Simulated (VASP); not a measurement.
# ZnPbO2 (R-3m) in VASP: single point with PBEsol

Aim: the single point of ZnPbO2 with PBEsol.

Everything below comes from runs of VASP 6.6.1. Logs are shortened: lines on timing, memory, paths and dates and some standing lists are left out, and cuts for length are marked.

**1. The crystal as given**

The structure is trigonal, space group R-3m (No. 166). Conventional cell: a = 3.301 Å, b = 3.301 Å, c = 16.744 Å, α = 90.00°, β = 90.00°, γ = 120.00°. Zn (site symmetry -3m) has 6 O at 2.20 Å as nearest neighbours. Around Pb (site symmetry -3m) lie 6 O at 2.55 Å. O (site symmetry 3m) has 3 Zn at 2.20 Å as nearest neighbours.

The cell was built by a generator and needn't be a form met in nature.

**2. Single point, PBEsol**

INCAR reads:

```
SYSTEM = ZnPbO2
PREC     = Accurate       ! precision mode
ENCUT    = 520            ! plane-wave cutoff, eV
EDIFF    = 1E-6           ! SCF threshold, eV
ISMEAR   = 0              ! smearing method
SIGMA    = 0.01           ! smearing width, eV
LREAL    = .False.        ! projectors in reciprocal space
LASPH    = .True.         ! aspherical terms in the spheres
NELM     = 80             ! most SCF steps
ALGO     = Normal         ! electronic algorithm
ISIF     = 2              ! what is computed and relaxed
LWAVE    = .False.        ! write WAVECAR
LCHARG   = .False.        ! write CHGCAR
GGA      = PS             ! functional
NBANDS   = 27             ! bands
```

KPOINTS reads:

```
Automatic mesh
0
Gamma
  12 12 12
  0 0 0
```

POSCAR reads:

```
ZnPbO2
1.0
    1.6505343468      0.9529364494      5.5811692116
   -1.6505343468      0.9529364494      5.5811692116
    0.0000000000     -1.9058728988      5.5811692116
Zn Pb O
1 1 2
Direct
    1.0000000000      0.0000000000      0.0000000000
    0.5000000000      0.5000000000      0.5000000000
    0.2681144603      0.2681144603      0.2681144603
    0.7318855397      0.7318855397      0.7318855397
```

Potentials or basis: VASP PAW PBE potentials, release 64 (Zn, Pb_d, O).

Command:

```bash
$ cat potpaw_PBE.64/Zn/POTCAR potpaw_PBE.64/Pb_d/POTCAR potpaw_PBE.64/O/POTCAR > POTCAR
$ mpirun -np 1 vasp_std > vasp.out
```

OUTCAR:

```text
SYSTEM = ZnPbO2
   PREC = Accurate
   ENCUT = 520
   EDIFF = 1E-6
   ISMEAR = 0
   LREAL = .False.
   LASPH = .True.
   NELM = 80
   ISIF = 2
   GGA = PS

 ion  position               nearest neighbor table
   1  0.000  0.000  0.000-   4 2.20   3 2.20   4 2.20   4 2.20   3 2.20   3 2.20   2 3.38   2 3.38
                             2 3.38   2 3.38   2 3.38   2 3.38
   2  0.500  0.500  0.500-   3 2.55   4 2.55   3 2.55   3 2.55   4 2.55   4 2.55   1 3.38   1 3.38
                             1 3.38   1 3.38   1 3.38   1 3.38
   3  0.268  0.268  0.268-   1 2.20   1 2.20   1 2.20   2 2.55   2 2.55   2 2.55
   4  0.732  0.732  0.732-   1 2.20   1 2.20   1 2.20   2 2.55   2 2.55   2 2.55

  LATTYP: Found a trigonal (rhomboedric) cell.
 ALAT       =     5.8976097934
 COS(alpha) =     0.8433512049

  Lattice vectors:

 A1 = (   1.6505343468,   0.9529364494,   5.5811692116)
 A2 = (  -1.6505343468,   0.9529364494,   5.5811692116)
 A3 = (   0.0000000000,  -1.9058728988,   5.5811692116)

Analysis of symmetry for initial positions (statically):
=====================================================================
 Subroutine PRICEL returns:
 Original cell was already a primitive cell.

 Routine SETGRP: Setting up the symmetry group for a
 trigonal (rhombohedral) supercell.

 Subroutine GETGRP returns: Found 12 space group operations
 (whereof 12 operations were pure point group operations)
 out of a pool of 12 trial point group operations.

The static configuration has the point symmetry D_3d.

Analysis of symmetry for dynamics (positions and initial velocities):
=====================================================================
 Subroutine PRICEL returns:
 Original cell was already a primitive cell.

 Routine SETGRP: Setting up the symmetry group for a
 trigonal (rhombohedral) supercell.

 Subroutine GETGRP returns: Found 12 space group operations
 (whereof 12 operations were pure point group operations)
 out of a pool of 12 trial point group operations.

The dynamic configuration has the point symmetry D_3d.

 Subroutine INISYM returns: Found 12 space group operations
 (whereof 12 operations are pure point group operations),
 and found     1 'primitive' translations

----------------------------------------------------------------------------------------

                                     Primitive cell

  volume of cell :      52.6702
[... 87 lines left out ...]
   ISPIN  =      1    spin polarized calculation?
   LNONCOLLINEAR =      F non collinear calculations
   LSORBIT =      F    spin-orbit coupling
   LASPH  =      T    aspherical Exc in radial PAW
   ENCUT  =  520.0 eV  38.22 Ry    6.18 a.u.  10.97 10.97 10.97*2*pi/ulx,y,z
   NELM   =     80;   NELMIN=  2; NELMDL= -5     # of ELM steps
   EDIFF  = 0.1E-05   stopping-criterion for ELM
   LREAL  =      F    real-space projection
   EDIFFG = 0.1E-04   stopping-criterion for IOM
   NSW    =      0    number of steps for IOM
   IBRION =     -1    ionic relax: 0-MD 1-quasi-New 2-CG
   NFREE  =      0    steps in history (QN), initial steepest desc. (CG)
   ISIF   =      2    stress and relaxation
   ISYM   =      2    0-nonsym 1-usesym 2-fastsym
   POTIM  = 0.5000    time-step for ionic-motion
   TEBEG  =    0.0;   TEEND  =   0.0 temperature during run
   PSTRESS=    0.0 pullay stress
   NELECT =      38.0000    total number of electrons
   NUPDOWN=      -1.0000    fix difference up-down
   EMIN   =  10.00;   EMAX   =-10.00  energy-range for DOS
   EFERMI =   0.00;   METHOD = LEGACY
   ISMEAR =     0;   SIGMA  =   0.01  broadening in eV -4-tet -1-fermi 0-gaus
   EFERMI_NEDOS =   21; number of points for ismear=-14 and -15
   IALGO  =     38    algorithm
   IMIX   =      4    mixing-type and parameters
     AMIX     =   0.40;   BMIX     =  1.00
     AMIX_MAG =   1.60;   BMIX_MAG =  1.00
  volume/ion in A,a.u.               =      13.17        88.86
  Fermi-wavevector in a.u.,A,eV,Ry     =   1.468299  2.774682 29.332810  2.155901
  Thomas-Fermi vector in A             =   2.583813
   LORBIT       =      0    0 simple, 1 ext, 2 COOP (PROOUT), +10 PAW based schemes
   GGA     = PS    functional components
   LHFCALC =     F    Hartree Fock is set to
   AEXX    =    0.0000 exact exchange contribution
   IVDW    =     0    specifies the selected vdW correction
   LEPSILON=     F    determine dielectric tensor
   LRPA    =     F    only Hartree local field effects (RPA)
 non-spin polarized calculation
 Gauss-broadening in eV      SIGMA  =   0.01
  energy-cutoff  :      520.00
  volume of cell :       52.67
 maximum number of plane-waves:      1436
 NGX is ok and might be reduce to    48
   NGX = 21   NGY = 21   NGZ = 21

 number of electron      38.0000004 magnetization

 Free energy of the ion-electron system (eV)
  ---------------------------------------------------
  ext. energy  EPLUGINS =         0.00000000
  ---------------------------------------------------
  free energy    TOTEN  =       -20.04455945 eV

  energy without entropy =      -20.04455945  energy(sigma->0) =      -20.04455945

 E-fermi :   5.7306     XC(G=0): -11.7945

 val. band max:        5.6309956938   @ k =  -0.2500   0.2500   0.0000
 cond. band min:       5.9965655435   @ k =   0.5000   0.5000   0.0000
 fundamental gap:      0.3655698497
 Fermi energy:         5.7305642879

 k-point     1 :       0.0000    0.0000    0.0000
  band No.  band energies     occupation
      1     -12.6873      2.00000
      2     -11.5137      2.00000
      3     -10.9560      2.00000
      4     -10.9560      2.00000
      5     -10.9089      2.00000
      6     -10.5687      2.00000
[... 709 lines left out ...]
     26      16.4682      0.00000
     27      19.0372      0.00000

 [... further k-points ...]
[... 5 lines left out ...]
  --------------------------------------------------------------------------------------
  -------------------------------------------------------------------------------------
  Total        0.0927788      0.0927788      0.0560736      0.0000000     -0.0000000      0.0000000
  in kB        2.8222418      2.8222418      1.7057050      0.0000000     -0.0000000      0.0000000
  external PRESSURE =       2.4500629 kB  Pullay stress =       0.0000000 kB

 VOLUME and BASIS-vectors are now :
 -----------------------------------------------------------------------------
  energy-cutoff  :      520.00
  volume of cell :       52.67
      direct lattice vectors                 reciprocal lattice vectors
     1.650534347  0.952936449  5.581169212     0.302932199  0.174897987  0.059724642
    -1.650534347  0.952936449  5.581169212    -0.302932199  0.174897987  0.059724642
     0.000000000 -1.905872899  5.581169212     0.000000000 -0.349795974  0.059724642

 POSITION                                       TOTAL-FORCE (eV/Angst)
 -----------------------------------------------------------------------------------
      0.00000      0.00000      0.00000         0.000000     -0.000000      0.000000
      0.00000      0.00000      8.37175        -0.000000      0.000000      0.000000
      0.00000      0.00000      4.48918         0.000000      0.000000     -0.025049
      0.00000      0.00000     12.25433         0.000000     -0.000000      0.025049
 -----------------------------------------------------------------------------------
    total drift:                                0.000000      0.000000     -0.000000

  FREE ENERGIE OF THE ION-ELECTRON SYSTEM (eV)
  ---------------------------------------------------
  free  energy   TOTEN  =       -20.0445594459 eV

  energy  without entropy=      -20.0445594459  energy(sigma->0) =      -20.04455945
```

stdout:

```text
POSCAR found type information on POSCAR ZnPbO
 POSCAR found :  3 types and       4 ions
 scaLAPACK will be used
 -----------------------------------------------------------------------------
|                                                                             |
|                                                                             |
|     You enforced a specific xc type in the INCAR file but a different       |
|     I HOPE YOU KNOW WHAT YOU ARE DOING!                                     |
|                                                                             |
 -----------------------------------------------------------------------------

 LDA part: xc-table for (Slater+PW92), standard interpolation
 POSCAR, INCAR and KPOINTS ok, starting setup
 FFT: planning ... GRIDC
 FFT: planning ... GRID_SOFT
 FFT: planning ... GRID
 WAVECAR not read
 entering main loop
```

It took 5 min on 1 thread of Intel Xeon 6975P-C (Granite Rapids), shared host; peak memory 0.51 GiB.

What came out:

```
Free energy            : -20.0446 eV
Pressure               : 0.2 GPa
Largest force          : 0.025 eV/Å
Band gap on the k mesh : 0.37 eV, indirect (least direct gap 0.69 eV)
```

Forces on the atoms (eV/Å):
```
Zn   0.000  0.000  0.000
Pb   0.000  0.000  0.000
O    0.000  0.000 -0.025
O    0.000  0.000  0.025
```

Stress tensor (GPa, compression positive):
```
0.28 0.00 0.00
0.00 0.28 0.00
0.00 0.00 0.17
```

Levels at points of the mesh, in eV from the valence-band top:
| k point | band 15 | band 16 | band 17 | band 18 | band 19 | band 20 | band 21 | band 22 | band 23 | band 24 |
| --- | --- | --- | --- | --- | --- | --- | --- | --- | --- | --- |
| (0.00, 0.00, 0.00) | -2.69 | -2.02 | -2.02 | -1.14 | -1.14 | 2.32 | 4.60 | 8.18 | 8.18 | 11.72 |
| (0.50, 0.00, 0.00) | -3.76 | -3.41 | -2.86 | -1.67 | -0.85 | 1.86 | 4.06 | 6.37 | 6.48 | 7.28 |
| (0.50, 0.50, 0.00) | -3.44 | -3.34 | -2.89 | -1.29 | -1.12 | 0.37 | 5.59 | 5.63 | 6.10 | 8.89 |
| (0.50, 0.50, 0.50) | -1.84 | -1.84 | -1.33 | -1.33 | -0.12 | 0.57 | 6.43 | 8.15 | 8.89 | 8.89 |

Caveat: the PAW data sets were made with another functional, which shifts forces and pressure a little; spin-orbit coupling is left out, which as a rule narrows the gap of such compounds by several tenths of an eV.
